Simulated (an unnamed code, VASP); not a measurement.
## Cross-check of Si26MoC27 (Mo_Si) between VASP and the unnamed code

One calculation is typed for both programs; each brings its own data sets. How far apart do they land? The cell is taken from a series of runs on this material, whose earlier steps may have relaxed, scaled, displaced or heated it; both programs get it as it stands.

Calculated with the unnamed code; plane waves, with VASP 6.6.1 beside it; r2SCAN.

In doubt: warnings of the run leave room for a lower electronic state (step 3), so energies may not be the lowest and differences between runs may mislead.

### Step 1. The starting structure

The cell holds 54 atoms: 26 Si, 27 C and 1 Mo. Cell: a = 9.242 Å, b = 9.242 Å, c = 9.242 Å, α = 60.0°, β = 60.0°, γ = 60.0°. It derives from SiC (SiC (F-43m)). Nearest the centre at fractional (0.333, 0.667, 0.667): Mo54 at 0.02 Å, C41 at 2.02 Å, C43 at 2.03 Å, C35 at 2.03 Å, C44 at 2.04 Å, Si15 at 3.09 Å, Si23 at 3.09 Å, Si13 at 3.09 Å.

Coordinates:

```
Si C Mo
1.0
     0.00000    6.53489    6.53489
     6.53489    0.00000    6.53489
     6.53489    6.53489    0.00000
Si C Mo
26 27 1
Direct
  0.99967 0.00075 0.99956
  0.99940 0.00093 0.33297
  0.99760 0.00254 0.66650
  0.99938 0.33413 0.99977
  0.99923 0.33398 0.33283
  0.99925 0.33403 0.66681
  0.99752 0.66766 0.00141
  0.99929 0.66790 0.33290
  0.99837 0.66735 0.66629
  0.33316 0.00072 0.99944
  0.33288 0.00249 0.33124
  0.33284 0.00300 0.66652
  0.33292 0.33239 0.00125
  0.33323 0.33403 0.33285
  0.33266 0.33318 0.66626
  0.33289 0.66770 0.00178
  0.33268 0.66733 0.33203
  0.66599 0.00076 0.99961
  0.66595 0.00074 0.33327
  0.66582 0.00069 0.66679
  0.66602 0.33438 0.99960
  0.66617 0.33409 0.33295
  0.66768 0.33242 0.66651
  0.66597 0.66800 0.99948
  0.66780 0.66765 0.33113
  0.66824 0.66768 0.66649
  0.08313 0.08408 0.08291
  0.08275 0.08430 0.41632
  0.08281 0.08444 0.74965
  0.08269 0.41748 0.08316
  0.08277 0.41745 0.41639
  0.08262 0.41734 0.74990
  0.08275 0.75081 0.08326
  0.08259 0.75102 0.41629
  0.06410 0.75704 0.75595
  0.41616 0.08430 0.08307
  0.41602 0.08441 0.41645
  0.41600 0.08472 0.74959
  0.41603 0.41761 0.08320
  0.41628 0.41735 0.41624
  0.42219 0.39913 0.75575
  0.41602 0.75079 0.08353
  0.42232 0.75696 0.39779
  0.42291 0.75762 0.75653
  0.74945 0.08411 0.08302
  0.74935 0.08401 0.41671
  0.74949 0.08429 0.74978
  0.74933 0.41791 0.08292
  0.74956 0.41747 0.41629
  0.74962 0.41759 0.74968
  0.74952 0.75094 0.08312
  0.74966 0.75079 0.41642
  0.74993 0.75083 0.74959
  0.33331 0.66854 0.66708
```

### Step 2. VASP: single point, r2SCAN, pair 1

With cell and atoms fixed, the geometry can't cause a difference; cores, projectors, grids and the points listed under the comparison can.

Lines of VASP's logs that name or quote its potential files are left out.

INCAR

```
SYSTEM = Si26MoC27
PREC = Accurate
ENCUT = 580
EDIFF = 1E-06
NELM = 120
ISMEAR = 0
SIGMA = 0.01
LREAL = Auto
ALGO = Normal
METAGGA = R2SCAN
LASPH = .TRUE.
NBANDS = 152
LORBIT = 11
LWAVE = .FALSE.
LCHARG = .FALSE.
ISIF = 2
ISYM = 0
GGA_COMPAT = .FALSE.
LMIXTAU = .TRUE.
KPAR = 4
```

POSCAR

```
Si26MoC27
1.0
    0.0000000000      6.5348887282      6.5348887282
    6.5348887282      0.0000000000      6.5348887282
    6.5348887282      6.5348887282      0.0000000000
Si C Mo
26 27 1
Direct
    0.9996706073      0.0007542146      0.9995563798
    0.9994009421      0.0009283084      0.3329723519
    0.9975977435      0.0025433235      0.6664976172
    0.9993815444      0.3341280254      0.9997675170
    0.9992316383      0.3339758450      0.3328317938
    0.9992504983      0.3340275805      0.6668089112
    0.9975183979      0.6676616707      0.0014051708
    0.9992918455      0.6678971225      0.3328959837
    0.9983677051      0.6673503727      0.6662863689
    0.3331617527      0.0007162753      0.9994366597
    0.3328756873      0.0024940960      0.3312399058
    0.3328414492      0.0029996378      0.6665248785
    0.3329191515      0.3323899247      0.0012471959
    0.3332253293      0.3340313367      0.3328523099
    0.3326580544      0.3331774708      0.6662643237
    0.3328937945      0.6677037197      0.0017785431
    0.3326792712      0.6673283154      0.3320331610
    0.6659915442      0.0007567100      0.9996114844
    0.6659467182      0.0007428859      0.3332743893
    0.6658240452      0.0006935365      0.6667894676
    0.6660227985      0.3343824990      0.9996013534
    0.6661651084      0.3340905825      0.3329490770
    0.6676786365      0.3324191808      0.6665113805
    0.6659702612      0.6680028492      0.9994847920
    0.6678010401      0.6676527406      0.3311344318
    0.6682358214      0.6676826149      0.6664876460
    0.0831336421      0.0840824986      0.0829138386
    0.0827465777      0.0843020700      0.4163193412
    0.0828085424      0.0844389629      0.7496521558
    0.0826892484      0.4174796505      0.0831596474
    0.0827701719      0.4174542708      0.4163866583
    0.0826238340      0.4173403032      0.7498990049
    0.0827499659      0.7508101156      0.0832619519
    0.0825945977      0.7510154177      0.4162894602
    0.0641042734      0.7570442105      0.7559478980
    0.4161632269      0.0842995835      0.0830724763
    0.4160199227      0.0844109284      0.4164456440
    0.4160020563      0.0847222853      0.7495902456
    0.4160325990      0.4176134179      0.0831954479
    0.4162755751      0.4173485970      0.4162446964
    0.4221867488      0.3991257899      0.7557501408
    0.4160158722      0.7507880847      0.0835337546
    0.4223219114      0.7569640972      0.3977923311
    0.4229061767      0.7576239221      0.7565297365
    0.7494532151      0.0841135769      0.0830220322
    0.7493536083      0.0840144120      0.4167127488
    0.7494864876      0.0842877628      0.7497785477
    0.7493325018      0.4179050383      0.0829181998
    0.7495551606      0.4174661651      0.4162932667
    0.7496205303      0.4175861490      0.7496760726
    0.7495190417      0.7509415695      0.0831192458
    0.7496597054      0.7507924418      0.4164159917
    0.7499339037      0.7508342195      0.7495867404
    0.3333145502      0.6685427099      0.6670786238
```

KPOINTS

```
Points of the shifted mesh
8
Reciprocal
 0.2500000000  0.2500000000  0.2500000000 1
 0.2500000000  0.2500000000  0.7500000000 1
 0.2500000000  0.7500000000  0.2500000000 1
 0.2500000000  0.7500000000  0.7500000000 1
 0.7500000000  0.2500000000  0.2500000000 1
 0.7500000000  0.2500000000  0.7500000000 1
 0.7500000000  0.7500000000  0.2500000000 1
 0.7500000000  0.7500000000  0.7500000000 1
```

Potentials, in the order of the species: Si, C and Mo_sv (PBE family, release 64).

Started as:

```
mpirun -np 8 vasp_std
```

Numbers of over 12 decimals in the logs are rounded to 6 here.

Output:

```text
[banner, memory and clock lines left out]
running    8 mpi-ranks, on    1 nodes
[...]
|                                                                             |
|           W    W    AA    RRRRR   N    N  II  N    N   GGGG   !!!           |
|           W    W   A  A   R    R  NN   N  II  NN   N  G    G  !!!           |
|           W    W  A    A  R    R  N N  N  II  N N  N  G       !!!           |
|           W WW W  AAAAAA  RRRRR   N  N N  II  N  N N  G  GGG   !            |
|           WW  WW  A    A  R   R   N   NN  II  N   NN  G    G                |
|           W    W  A    A  R    R  N    N  II  N    N   GGGG   !!!           |
|                                                                             |
|     For optimal performance we recommend to set                             |
|       NCORE = 2 up to number-of-cores-per-socket                            |
|     NCORE specifies how many cores store one orbital (NPAR=cpu/NCORE).      |
|     This setting can greatly improve the performance of VASP for DFT.       |
[...]
|               ----> ADVICE to this user running VASP <----                  |
|                                                                             |
|     You enforced a specific xc type in the INCAR file but a different       |
|     [... a line on the potential file left out ...]
|     I HOPE YOU KNOW WHAT YOU ARE DOING!                                     |
|                                                                             |

 LDA part: xc-table for (None), standard interpolation
 POSCAR, INCAR and KPOINTS ok, starting setup
[...]
entering main loop
       N       E                     dE             d eps       ncg     rms          rms(c)
DAV:   1     0.738649043620E+03    0.73865E+03   -0.11683E+05  2496   0.153E+03
DAV:   2    -0.535873179903E+03   -0.12745E+04   -0.12041E+04  2976   0.270E+02
DAV:   3    -0.622218673174E+03   -0.86345E+02   -0.85270E+02  2968   0.659E+01
DAV:   4    -0.624182790318E+03   -0.19641E+01   -0.19541E+01  2920   0.108E+01
[...]
DAV:  18    -0.534438229229E+03   -0.24885E-05   -0.12037E-05  2752   0.915E-03    0.715E-03
DAV:  19    -0.534438230765E+03   -0.15364E-05   -0.76969E-06  2488   0.684E-03    0.138E-02
DAV:  20    -0.534438231131E+03   -0.36570E-06   -0.67399E-07  1440   0.258E-03
   1 F= -.53443823E+03 E0= -.53443631E+03  d E =-.384204E-02
```

Parts of OUTCAR (step 2):

```text
  Total        8.5546775      8.6301361      8.5546064     -0.4822843     -0.4881699     -0.4835021
  in kB       24.5566793     24.7732873     24.5564752     -1.3844240     -1.4013188     -1.3879197
  external PRESSURE =      24.6288139 kB  Pullay stress =       0.0000000 kB

 POSITION                                       TOTAL-FORCE (eV/Angst)
 -----------------------------------------------------------------------------------
      6.53692     13.06473      6.53766         0.077354     -0.011946     -0.019441
      2.18200      8.70691      6.53704        -0.010532      0.007796     -0.011753
      4.37211     10.87468      6.53581         0.173551     -0.264214      0.167935
      8.71686     13.06422      8.71434        -0.004321     -0.003184      0.006728
      4.35751      8.70489      8.71236         0.080229      0.080713      0.080239
      6.54036     10.88751      8.71282        -0.071878     -0.073243      0.083905
      4.37228      6.52785     10.88177         0.158861      0.178053     -0.252881
      6.54007      8.70570     10.89489        -0.068602      0.080808     -0.068071
      8.71517     10.87833     10.88528        -0.035562     -0.194784     -0.195002
      6.53589      8.70838      2.18186         0.086294     -0.025835     -0.043580
      2.18091      4.33992      2.19160         0.164280     -0.260938      0.175320
      4.37527      6.53075      2.19468         0.217483     -0.160478      0.227504
      2.18028      2.18374      4.34772         0.180513      0.165194     -0.260532
      4.35801      4.35274      4.36045         0.084150     -0.079593     -0.078055
[...]
-----------------------------------------------------------------------------------
    total drift:                               -0.002658     -0.010449     -0.004969

  FREE ENERGIE OF THE ION-ELECTRON SYSTEM (eV)
  ---------------------------------------------------
  free  energy   TOTEN  =      -534.4382311310 eV

  energy  without entropy=     -534.4343890959  energy(sigma->0) =     -534.43631011

[... 1 further part left out ...]
```

The run ends at a pressure of 2.46 GPa, with forces up to 0.76 eV/Å.

### Step 3. The unnamed code: single point, r2SCAN, pair 1

The unnamed code runs on its PAW soft_1 files.

The same cell, functional and mesh now go to the unnamed code.

input.yaml

```yaml
crystal:
  checkpoint: "../qm1_M1.relax.run"
  host: checkpoint
basis:
  ecutwfc: 500
  xc_grid: 2
hamiltonian:
  xc: r2scan
  pseudopotentials: { kind: paw, paw: { folder: soft_1 } }
kpoints:
  mp_grid: { grid: [2, 2, 2], shift: [0.5, 0.5, 0.5] }
scf:
  occupations: { method: fixed }
  max_iter: 100
output:
  forces: true
  eigenvalues: true
  charged_corrections: { defect_position: [0.333333, 0.666667, 0.666667] }
checkpoint:
  read: "../qm1_M1.relax.run"
  write: "../qm1_M1.point_neutral.run"
  compress: false
  write_wavefunctions: false
  write_every: 100000
```

Started as:

```
dft run input.yaml --threads 4 --pin off --max-ram 7536MiB --backend cpu --events-out ev --progress --plain --runs-dir out
```

Output:

```text
Warning: checkpoint.read: spin treatment differs: saved collinear, current unpolarized; the saved charge density seeds this run and the saved magnetisation is not carried: this deck is unpolarised; the saved density holds an absolute magnetisation of 2.6e0 μB; saved orbitals and DFT+U occupations are not carried; the saved kinetic-energy density and PAW projector densities are carried summed over spin
checkpoint.read: the saved state was converged at a total charge of -1 e, and this run's is 0 e: a saved density that it takes is scaled to its electron count
crystal.checkpoint: the structure is that of <dir>, a `relax` run, at its step 6: its result, under r2scan at a charge of -1 e; 54 atoms read, 0 with a starting moment; this deck's charge is 0 e; crystal.structure_sha256 for this input is
Engine: dft, aarch64-unknown-linux-gnu
Pseudopotentials: kind: paw
Pseudopotential: Si, paw, valence charge 4, recommended cutoff 500 eV (meta_gga), soft_1/Si.paw
Pseudopotential: C, paw, valence charge 4, recommended cutoff 500 eV (meta_gga), soft_1/C.paw
Pseudopotential: Mo, paw, valence charge 14, recommended cutoff 500 eV (meta_gga), soft_1/Mo.paw
Functional definition: r2SCAN
  parameter k0 = 0.174
  parameter k1 = 0.065
  parameter a1 = 4.9479
  exchange = r2scan_x(k0 = k0, k1 = k1, a1 = a1)
  correlation = r2scan_c
Crystal: 54 atoms, lattice volume = 558.142 Å³
Basis set: ecut = 500 eV, 14163 PW (Γ), exchange–correlation on 144×144×144 points (8 copies of the dense FFT grid, shifted against one another)
Bands: 167, of which v1, the nominal top of the filled ones, is band 113 counted from 1 (112 counted from 0)
Symmetry: 1 space group operations
Space group: P1 (ITA 1), of the structure as read, at distance tolerance 8.2e-5 Å
k-points: 4 of 8 (time reversal used)
Non-local potential: Si, projectors of the file, l = 0: 2, l = 1: 2, l = 2: 1
Non-local potential: C, projectors of the file, l = 0: 2, l = 1: 2, l = 2: 1
Non-local potential: Mo, projectors of the file, l = 0: 3, l = 1: 2, l = 2: 2, l = 3: 1
PAW form: soft (Blöchl's): semilocal exchange-correlation on the pseudo side does not see the compensation charge
PAW frozen core: Si, regenerated for the run's functional (the file was generated under x = pbe(κ = 0.804, μ = 0.219515), c = pbe(β = 0.066725))
PAW frozen core: C, regenerated for the run's functional (the file was generated under x = pbe(κ = 0.804, μ = 0.219515), c = pbe(β = 0.066725))
PAW frozen core: Mo, regenerated for the run's functional (the file was generated under x = pbe(κ = 0.804, μ = 0.219515), c = pbe(β = 0.066725))
PAW one-centre angular grid: Si, 302 points (default); XC on 160 Gauss nodes
PAW one-centre angular grid: C, 302 points (default); XC on 219 of its mesh's 2255 points in the sphere
PAW one-centre angular grid: Mo, 590 points (default); XC on 160 Gauss nodes
Initial density: read from a saved state, or passed on in memory by an earlier SCF of this step, an earlier step, the calling program or the single point that the run made first
Initial wavefunctions: pseudopotential atomic-orbital guess
Functional: x = r2scan, c = r2scan; τ floored in thin density (d = 2e-4 eV/Å³)
iter 1 solved again at ethr=8.59e-5 eV; its pass at ethr=3.10e-3 eV (dr2=1.94e-1 eV) is discarded
SCF iter   1: F=—  HF=-28389.735112 eV  |F-HF|=—  |Δ(HF+E_count)|=         —  Δρ=5.47e-3  dr2=1.85e-1  dr2_τ=5.96e-3  ethr=8.59e-5  ⟨swp⟩=1.8  Hψ=3330  notcnv=0  defer=208
preconditioner: auto → Resta (q_TF=auto, 2.347 Å⁻¹)  ε∞=4.4  [insulator: Δε(μ)=0.258 eV  Ē_g=12.547 eV  n_scr=112 (ndim 8)  ℏωp=23.2 eV  f_vac=0.000  ε∞_Penn≈4.4]
SCF iter   2: F=—  HF=-28389.724511 eV  |F-HF|=—  |Δ(HF+E_count)|=   1.06e-2  Δρ=7.03e-3  dr2=2.35e-1  dr2_τ=2.65e-2  ethr=8.19e-5  ⟨swp⟩=3.0  Hψ=947  notcnv=0  defer=208
SCF iter   3: F=—  HF=-28389.705412 eV  |F-HF|=—  |Δ(HF+E_count)|=   1.91e-2  Δρ=4.25e-3  dr2=6.38e-2  dr2_τ=2.90e-3  ethr=8.19e-5  ⟨swp⟩=3.0  Hψ=572  notcnv=0  defer=208
SCF iter   4: F=—  HF=-28389.717085 eV  |F-HF|=—  |Δ(HF+E_count)|=   1.17e-2  Δρ=5.87e-3  dr2=1.28e-1  dr2_τ=1.56e-2  ethr=2.82e-5  ⟨swp⟩=3.0  Hψ=1163  notcnv=0  defer=208
SCF iter   5: F=—  HF=-28389.711838 eV  |F-HF|=—  |Δ(HF+E_count)|=   5.25e-3  Δρ=5.17e-3  dr2=7.91e-2  dr2_τ=6.36e-3  ethr=2.82e-5  ⟨swp⟩=2.0  Hψ=564  notcnv=0  defer=207
SCF iter   6: F=—  HF=-28389.707702 eV  |F-HF|=—  |Δ(HF+E_count)|=   4.14e-3  Δρ=4.26e-3  dr2=5.45e-2  dr2_τ=4.15e-3  ethr=2.82e-5  ⟨swp⟩=1.8  Hψ=483  notcnv=0  defer=193
SCF iter   7: F=—  HF=-28389.710621 eV  |F-HF|=—  |Δ(HF+E_count)|=   2.92e-3  Δρ=5.15e-3  dr2=7.81e-2  dr2_τ=6.50e-3  ethr=2.41e-5  ⟨swp⟩=2.0  Hψ=940  notcnv=0  defer=203
SCF iter   8: F=—  HF=-28389.708261 eV  |F-HF|=—  |Δ(HF+E_count)|=   2.36e-3  Δρ=4.61e-3  dr2=6.25e-2  dr2_τ=1.99e-3  ethr=2.41e-5  ⟨swp⟩=1.5  Hψ=482  notcnv=0  defer=188
[...]
atom   9  Si     0.08078262     0.07939606     0.08068180
  atom  10  C      0.00402019    -0.00111869     0.00681341
  atom  11  Si    -0.06966478    -0.07600608     0.09184692
  atom  12  C      0.03380617     0.03745299     0.08431833
  atom  13  Si     0.17030929     0.20330317    -0.26748549
  atom  14  C     -0.09138510    -0.04389448     0.06262758
  atom  15  Si    -0.06993088     0.08755004    -0.06769314
  atom  16  C      0.03029316     0.08309965     0.03811039
  atom  17  Si    -0.08111166    -0.18558466    -0.16761672
  atom  18  C     -0.61935785     0.33023687     0.37792513
  atom  19  Si     0.09240817    -0.04114656    -0.03285122
  atom  20  C     -0.07707814     0.04626064     0.00642609
  atom  21  Si     0.18605394    -0.27597448     0.18885293
  atom  22  C     -0.05453229     0.05369630    -0.08906648
  atom  23  Si     0.23563956    -0.18857242     0.23594240
  atom  24  C      0.01307860     0.06539073    -0.03978013
  atom  25  Si     0.18718564     0.17171276    -0.26387762
  atom  26  C     -0.05458268    -0.08782898     0.06069913
  atom  27  Si     0.08869891    -0.07743638    -0.07831665
  atom  28  C      0.07808287     0.03193641     0.04046216
  atom  29  Si    -0.17767993    -0.09503005    -0.18876741
  atom  30  C      0.38639660    -0.59993662     0.33775769
  atom  31  Si     0.23232198     0.25107888    -0.20251885
  atom  32  C     -0.03496097     0.01068720     0.06928442
[...]
atom  47  Si    -0.27754582     0.17467523     0.19548059
  atom  48  C      0.05033993    -0.08908663    -0.04750202
  atom  49  Si    -0.03311773     0.08041518    -0.07428296
  atom  50  C      0.01456023    -0.08415758     0.04426934
  atom  51  Si    -0.25641149     0.18571003     0.15973137
  atom  52  C      0.06151897    -0.05621883    -0.09829863
  atom  53  Si    -0.19245566     0.23112475     0.23438423
  atom  54  C      0.06648415    -0.03437114     0.00459610
  max |Σ_I F_I| component: 3.27e-3 eV/Å
--- Band table (eV) ---
  k-point 0: bands = [... 109 lower, 9.0060, 9.4905, 9.4910, 11.3905, 11.3917, 12.2646, 12.5201, 12.5208, ... 50 higher]
  k-point 1: bands = [... 109 lower, 9.0246, 9.1779, 9.3662, 11.4548, 11.7202, 11.7246, 12.5604, 12.7278, ... 50 higher]
  k-point 2: bands = [... 109 lower, 9.0254, 9.1778, 9.3658, 11.4563, 11.7215, 11.7243, 12.5588, 12.7276, ... 50 higher]
  k-point 3: bands = [... 109 lower, 9.0246, 9.1778, 9.3657, 11.4542, 11.7204, 11.7239, 12.5606, 12.7278, ... 50 higher]
```

Elapsed: 6.3 min, on 4 threads of Arm Neoverse V2, shared host; peak memory 3.1 GiB.

### Step 4. Side by side

Known differences besides the potentials themselves: VASP keeps PBE cores, the unnamed code makes them for the functional; fixed occupations in the unnamed code, narrow Gaussian smearing in VASP; the cutoff is 500 eV in the unnamed code and 580 eV in VASP (PREC = Accurate, projectors in real space). Total energies have different zeros and are not compared.

Forces on 7 of the 54 atoms, those with the largest forces and the largest differences (eV/Å; atoms numbered as in POSCAR):

| atom | unnamed code x, y, z | VASP x, y, z |
| --- | --- | --- |
| Si12 | 0.236, -0.189, 0.236 | 0.217, -0.160, 0.228 |
| Si16 | 0.232, 0.251, -0.203 | 0.228, 0.230, -0.172 |
| C35 | -0.619, 0.330, 0.378 | -0.607, 0.330, 0.324 |
| C41 | 0.386, -0.600, 0.338 | 0.332, -0.593, 0.330 |
| C43 | 0.337, 0.381, -0.611 | 0.329, 0.333, -0.599 |
| C44 | -0.471, -0.478, -0.462 | -0.416, -0.412, -0.405 |
| Mo54 | 0.218, 0.225, 0.225 | 0.217, 0.208, 0.221 |

The forces differ by 16 meV/Å r.m.s., which is 10.3 % of the r.m.s. force of 0.158 eV/Å (both taken over all components).

(Part 1 of 2 ends here.)

[Lines on the potential files, build, host, timing and source positions are cut from VASP's logs without a mark.]

[Logs are printed without paths, hosts, clocks, repeated set-up lines and the standing remarks that a program may print on its own settings, such as how far it seeks lower states.]

[Hosts, paths, dates, database ids (printed as entryN), source tags and the programs' standing remarks are cut or masked in the printed files.]

[VASP runs that did not converge can be left out without a line of their own.]
